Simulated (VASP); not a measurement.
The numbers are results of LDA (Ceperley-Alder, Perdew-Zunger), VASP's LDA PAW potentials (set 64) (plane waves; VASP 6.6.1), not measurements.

VASP input:

**KPOINTS**
```
kpoints
0
Gamma
  5 5 5
0 0 0
```

### INCAR
```
SYSTEM = RuSi
PREC = Accurate
ENCUT = 500
EDIFF = 1E-6
NELM = 100
ALGO = Normal
LREAL = .FALSE.
LASPH = .TRUE.
ISMEAR = 0
SIGMA = 0.05
LMAXMIX = 4
LWAVE = .FALSE.
LCHARG = .FALSE.
IBRION = 2
ISIF = 3
NSW = 40
EDIFFG = -0.02
PSTRESS = 300
```

POSCAR:
```
RuSi
1.0
  4.5604237789   0.0000000000   0.0000000000
  0.0000000000   4.5604237789   0.0000000000
  0.0000000000   0.0000000000   4.5604237789
Si Ru
4 4
Cartesian
  0.7270249027   1.5531869868   3.0072367921
  3.0072367921   0.7270249027   1.5531869868
  3.8333988762   3.8333988762   3.8333988762
  1.5531869868   3.0072367921   0.7270249027
  3.9385363422   2.9020993262   1.6583244527
  1.6583244527   3.9385363422   2.9020993262
  0.6218874367   0.6218874367   0.6218874367
  2.9020993262   1.6583244527   3.9385363422
```

POTCAR, in this order: Si Ru_pv (LDA.64 set). Program: vasp_std.

Output

OUTCAR:
```
 ion  position               nearest neighbor table
   1  0.159  0.341  0.659-   5 2.34   6 2.37   7 2.37   8 2.37   6 2.56   7 2.56   8 2.56   2 2.83
                             4 2.83   3 2.83   3 2.83   2 2.83   4 2.83
   2  0.659  0.159  0.341-   6 2.34   5 2.37   7 2.37   8 2.37   8 2.56   5 2.56   7 2.56   1 2.83
                             3 2.83   4 2.83   3 2.83   1 2.83   4 2.83
   3  0.841  0.841  0.841-   7 2.34   6 2.37   5 2.37   8 2.37   8 2.56   5 2.56   6 2.56   2 2.83
                             4 2.83   1 2.83   2 2.83   1 2.83   4 2.83
   4  0.341  0.659  0.159-   8 2.34   6 2.37   7 2.37   5 2.37   5 2.56   6 2.56   7 2.56   1 2.83
                             1 2.83   2 2.83   2 2.83   3 2.83   3 2.83
   5  0.864  0.636  0.364-   1 2.34   2 2.37   3 2.37   4 2.37   2 2.56   3 2.56   4 2.56   8 2.80
                             6 2.80   8 2.80   7 2.80   7 2.80   6 2.80
   6  0.364  0.864  0.636-   2 2.34   1 2.37   3 2.37   4 2.37   4 2.56   1 2.56   3 2.56   8 2.80
                             7 2.80   5 2.80   8 2.80   7 2.80   5 2.80
   7  0.136  0.136  0.136-   3 2.34   2 2.37   1 2.37   4 2.37   4 2.56   1 2.56   2 2.56   5 2.80
                             6 2.80   8 2.80   6 2.80   5 2.80   8 2.80
   8  0.636  0.364  0.864-   4 2.34   2 2.37   3 2.37   1 2.37   1 2.56   2 2.56   3 2.56   7 2.80
                             5 2.80   5 2.80   6 2.80   6 2.80   7 2.80
  LATTYP: Found a simple cubic cell.
 ALAT       =     4.5604237789
 Subroutine PRICEL returns:
 Original cell was already a primitive cell.
 Subroutine GETGRP returns: Found 12 space group operations
The static configuration has the point symmetry C_3 .
 The point group associated with its full space group is T   .
The dynamic configuration has the point symmetry C_3 .
 Subroutine INISYM returns: Found 12 space group operations
 Subroutine IBZKPT returns following result:
 Found     11 irreducible k-points:

 Following reciprocal coordinates:
            Coordinates               Weight
  0.000000  0.000000  0.000000      1.000000
  0.200000  0.000000  0.000000      6.000000
  0.400000  0.000000  0.000000      6.000000
  0.200000  0.200000  0.000000     12.000000
  0.400000  0.200000  0.000000     12.000000
 -0.200000  0.400000  0.000000     12.000000
  0.400000  0.400000  0.000000     12.000000
  0.200000  0.200000  0.200000      8.000000
  0.400000  0.200000  0.200000     24.000000
  0.400000  0.400000  0.200000     24.000000
  0.400000  0.400000  0.400000      8.000000
   k-points           NKPTS =     11   k-points in BZ     NKDIM =     11   number of bands    NBANDS=     43
   number of dos      NEDOS =    301   number of ions     NIONS =      8
   total plane-waves  NPLWV =  46656
   dimension x,y,z NGX =    36 NGY =   36 NGZ =   36
   dimension x,y,z NGXF=    72 NGYF=   72 NGZF=   72
   ions per type =               4   4
   PREC   = accura    normal or accurate (medium, high low for compatibility)
   ISTART =      0    job   : 0-new  1-cont  2-samecut
   ICHARG =      2    charge: 1-file 2-atom 10-const
   ISPIN  =      1    spin polarized calculation?
   LNONCOLLINEAR =      F non collinear calculations
   LSORBIT =      F    spin-orbit coupling
   INIWAV =      1    electr: 0-lowe 1-rand  2-diag
   ENCUT  =  500.0 eV  36.75 Ry    6.06 a.u.   8.31  8.31  8.31*2*pi/ulx,y,z
   NELM   =    100;   NELMIN=  2; NELMDL= -5     # of ELM steps
   EDIFF  = 0.1E-05   stopping-criterion for ELM
   LREAL  =      F    real-space projection
   NLSPLINE    = F    spline interpolate recip. space projectors
   LMAXMIX     =    4 max onsite mixed and CHGCAR
   VOSKOWN=      0    Vosko Wilk Nusair interpolation
   EDIFFG = -.2E-01   stopping-criterion for IOM
   NSW    =     40    number of steps for IOM
   NBLOCK =      1;   KBLOCK =     40    inner block; outer block
   IBRION =      2    ionic relax: 0-MD 1-quasi-New 2-CG
   NFREE  =      1    steps in history (QN), initial steepest desc. (CG)
   ISIF   =      3    stress and relaxation
   ISYM   =      2    0-nonsym 1-usesym 2-fastsym
   TEIN   =    0.0    initial temperature
   TEBEG  =    0.0;   TEEND  =   0.0 temperature during run
   SMASS  =  -3.00    Nose mass-parameter (am)
   PSTRESS=  300.0 pullay stress
   NELECT =      72.0000    total number of electrons
   EFERMI =   0.00;   METHOD = LEGACY
...
```

**OSZICAR**
```
       N       E                     dE             d eps       ncg     rms          rms(c)
DAV:   1     0.743100005261E+03    0.74310E+03   -0.40187E+04   946   0.168E+03
DAV:   2    -0.374379434885E+02   -0.78054E+03   -0.76580E+03   970   0.504E+02
DAV:   3    -0.741674378837E+02   -0.36729E+02   -0.35702E+02  1131   0.989E+01
DAV:   4    -0.748923064638E+02   -0.72487E+00   -0.72283E+00  1124   0.135E+01
DAV:   5    -0.749060241255E+02   -0.13718E-01   -0.13711E-01  1238   0.183E+00    0.406E+01
DAV:   6    -0.722540169174E+02    0.26520E+01   -0.18815E+01  1083   0.255E+01    0.101E+01
DAV:   7    -0.718788846114E+02    0.37513E+00   -0.22967E+00  1067   0.877E+00    0.918E+00
DAV:   8    -0.717653469232E+02    0.11354E+00   -0.36016E-01  1060   0.331E+00    0.713E-01
DAV:   9    -0.717635404022E+02    0.18065E-02   -0.15505E-02  1174   0.623E-01    0.449E-01
DAV:  10    -0.717628981511E+02    0.64225E-03   -0.26347E-03  1068   0.331E-01    0.132E-01
DAV:  11    -0.717628744256E+02    0.23726E-04   -0.24992E-04  1097   0.924E-02    0.591E-02
DAV:  12    -0.717628747293E+02   -0.30364E-06   -0.12264E-05  1140   0.218E-02    0.142E-02
DAV:  13    -0.717628738098E+02    0.91945E-06   -0.34238E-06   857   0.117E-02
   1 F= -.54003556E+02 E0= -.54003550E+02  d E =-.540036E+02
       N       E                     dE             d eps       ncg     rms          rms(c)
DAV:   1    -0.821538849041E+02   -0.10391E+02   -0.26495E+02   997   0.129E+02    0.532E+01
DAV:   2    -0.696434338487E+02    0.12510E+02   -0.74641E+01   997   0.576E+01    0.123E+01
DAV:   3    -0.692426245507E+02    0.40081E+00   -0.21385E+00  1050   0.899E+00    0.499E+00
DAV:   4    -0.691320481633E+02    0.11058E+00   -0.94085E-01   996   0.460E+00    0.229E+00
DAV:   5    -0.691290229743E+02    0.30252E-02   -0.31860E-02  1099   0.856E-01    0.187E+00
DAV:   6    -0.691326101341E+02   -0.35872E-02   -0.71091E-03  1075   0.482E-01    0.243E-01
DAV:   7    -0.691322290125E+02    0.38112E-03   -0.13259E-03  1059   0.146E-01    0.366E-02
DAV:   8    -0.691322222760E+02    0.67366E-05   -0.83323E-05  1118   0.497E-02    0.209E-02
DAV:   9    -0.691322239323E+02   -0.16563E-05   -0.15151E-05  1019   0.201E-02    0.864E-03
DAV:  10    -0.691322229925E+02    0.93975E-06   -0.45402E-06   925   0.920E-03
   2 F= -.53215061E+02 E0= -.53215059E+02  d E =0.788495E+00
       N       E                     dE             d eps       ncg     rms          rms(c)
DAV:   1    -0.801666485290E+02   -0.11034E+02   -0.16641E+02   984   0.106E+02    0.262E+01
DAV:   2    -0.724907058469E+02    0.76759E+01   -0.82742E+01  1000   0.539E+01    0.742E+00
DAV:   3    -0.714407470768E+02    0.10500E+01   -0.48474E+00   997   0.125E+01    0.386E+00
DAV:   4    -0.713962043119E+02    0.44543E-01   -0.53579E-01  1054   0.269E+00    0.227E+00
DAV:   5    -0.713985035173E+02   -0.22992E-02   -0.11060E-01  1064   0.214E+00    0.607E-01
DAV:   6    -0.713996137504E+02   -0.11102E-02   -0.11215E-02  1115   0.608E-01    0.236E-01
DAV:   7    -0.714005151691E+02   -0.90142E-03   -0.12421E-03  1142   0.166E-01    0.776E-02
DAV:   8    -0.714005214028E+02   -0.62337E-05   -0.81775E-05  1145   0.399E-02    0.311E-02
DAV:   9    -0.714005188005E+02    0.26023E-05   -0.29903E-05  1067   0.345E-02    0.599E-03
DAV:  10    -0.714005182671E+02    0.53348E-06   -0.26328E-06   760   0.891E-03
   3 F= -.54081537E+02 E0= -.54081532E+02  d E =-.779807E-01
       N       E                     dE             d eps       ncg     rms          rms(c)
DAV:   1    -0.713865267658E+02    0.13992E-01   -0.17430E-02   995   0.105E+00    0.332E-01
DAV:   2    -0.713857035182E+02    0.82325E-03   -0.67763E-03  1000   0.517E-01    0.863E-02
DAV:   3    -0.713856299009E+02    0.73617E-04   -0.34480E-04  1006   0.110E-01    0.236E-02
DAV:   4    -0.713856243302E+02    0.55707E-05   -0.62546E-05  1001   0.299E-02    0.791E-03
DAV:   5    -0.713856239478E+02    0.38236E-06   -0.51720E-06   998   0.132E-02
   4 F= -.54081638E+02 E0= -.54081633E+02  d E =-.780814E-01
       N       E                     dE             d eps       ncg     rms          rms(c)
DAV:   1    -0.713769019448E+02    0.87224E-02   -0.63597E-03  1003   0.637E-01    0.199E-01
DAV:   2    -0.713766026049E+02    0.29934E-03   -0.24728E-03   997   0.312E-01    0.524E-02
DAV:   3    -0.713765760111E+02    0.26594E-04   -0.12561E-04  1003   0.662E-02    0.143E-02
DAV:   4    -0.713765741565E+02    0.18546E-05   -0.22650E-05   954   0.179E-02    0.478E-03
DAV:   5    -0.713765740110E+02    0.14557E-06   -0.17610E-06   611   0.817E-03
   5 F= -.54081614E+02 E0= -.54081609E+02  d E =-.780578E-01
       N       E                     dE             d eps       ncg     rms          rms(c)
DAV:   1    -0.713554413364E+02    0.21133E-01   -0.15308E+00  1155   0.142E+01    0.306E-01
DAV:   2    -0.713636521587E+02   -0.82108E-02   -0.94760E-02   958   0.216E+00    0.125E-01
DAV:   3    -0.713636512068E+02    0.95182E-06   -0.12665E-03  1257   0.211E-01    0.710E-02
DAV:   4    -0.713636085464E+02    0.42660E-04   -0.19500E-04  1078   0.656E-02    0.264E-02
DAV:   5    -0.713636035180E+02    0.50284E-05   -0.40389E-05  1067   0.421E-02    0.160E-02
DAV:   6    -0.713636031606E+02    0.35745E-06   -0.17960E-06   672   0.808E-03
   6 F= -.54085734E+02 E0= -.54085728E+02  d E =-.411980E-02
       N       E                     dE             d eps       ncg     rms          rms(c)
DAV:   1    -0.713429933273E+02    0.20610E-01   -0.12263E+00  1155   0.127E+01    0.273E-01
DAV:   2    -0.713495514709E+02   -0.65581E-02   -0.75743E-02   958   0.193E+00    0.112E-01
DAV:   3    -0.713495515652E+02   -0.94242E-07   -0.10138E-03  1265   0.189E-01    0.635E-02
DAV:   4    -0.713495176789E+02    0.33886E-04   -0.15660E-04  1078   0.589E-02    0.238E-02
DAV:   5    -0.713495135803E+02    0.40986E-05   -0.32735E-05  1067   0.379E-02    0.142E-02
DAV:   6    -0.713495132853E+02    0.29501E-06   -0.14187E-06   608   0.721E-03
   7 F= -.54086921E+02 E0= -.54086914E+02  d E =-.530705E-02
```

File OUTCAR:
```
------------------------ aborting loop because EDIFF is reached ----------------------------------------
  FORCE on cell =-STRESS in cart. coord.  units (eV):
  Direction    XX          YY          ZZ          XY          YZ          ZX
  --------------------------------------------------------------------------------------
  Total       17.4053056     17.4053056     17.4053056      0.0000000     -0.0000000      0.0000000
  in kB      302.4801588    302.4801588    302.4801588      0.0000000     -0.0000000      0.0000000
  external PRESSURE =       2.4801588 kB  Pullay stress =     300.0000000 kB
  volume of cell :       92.19
      direct lattice vectors                 reciprocal lattice vectors
     4.517502977  0.000000000  0.000000000     0.221361227 -0.000000000 -0.000000000
     0.000000000  4.517502977 -0.000000000    -0.000000000  0.221361227 -0.000000000
     0.000000000  0.000000000  4.517502977    -0.000000000  0.000000000  0.221361227
 POSITION                                       TOTAL-FORCE (eV/Angst)
 -----------------------------------------------------------------------------------
      0.71676      1.54199      2.97551         0.009206     -0.009206      0.009206
      2.97551      0.71676      1.54199         0.009206      0.009206     -0.009206
      3.80075      3.80075      3.80075        -0.009206     -0.009206     -0.009206
      1.54199      2.97551      0.71676        -0.009206      0.009206      0.009206
      3.89386      2.88240      1.63510        -0.007274      0.007274     -0.007274
      1.63510      3.89386      2.88240        -0.007274     -0.007274      0.007274
      0.62365      0.62365      0.62365         0.007274      0.007274      0.007274
      2.88240      1.63510      3.89386         0.007274     -0.007274     -0.007274
 -----------------------------------------------------------------------------------
    total drift:                                0.000000      0.000000     -0.000000
  FREE ENERGIE OF THE ION-ELECTRON SYSTEM (eV)
  ---------------------------------------------------
  free  energy   TOTEN  =       -71.3495132853 eV

  energy  without entropy=      -71.3494990054  energy(sigma->0) =      -71.34950615
  enthalpy is  TOTEN    =       -54.0869209513 eV   P V=       17.2625923340

 reached required accuracy - stopping structural energy minimisation
```
(Selected blocks of OUTCAR.)

CONTCAR:
```
RuSi
   1.00000000000000
     4.5175029767605039    0.0000000000000000    0.0000000000000000
     0.0000000000000000    4.5175029767605039   -0.0000000000000000
     0.0000000000000000    0.0000000000000000    4.5175029767605039
  Si              Ru
     4     4
Direct
     0.1586623982376749    0.3413376017623251    0.6586623982376749
     0.6586623982376749    0.1586623982376749    0.3413376017623251
     0.8413376017623251    0.8413376017623251    0.8413376017623251
     0.3413376017623251    0.6586623982376749    0.1586623982376749
     0.8619488233024473    0.6380511766975527    0.3619488233024473
     0.3619488233024473    0.8619488233024473    0.6380511766975526
     0.1380511766975527    0.1380511766975527    0.1380511766975527
     0.6380511766975527    0.3619488233024473    0.8619488233024473
```

Energy and stress use the plane-wave basis of the starting cell.

The compound is RuSi in the B20 structure. This run relaxes it under an external pressure of 30 GPa. Symmetry was kept, so distortions that lower it aren't found.
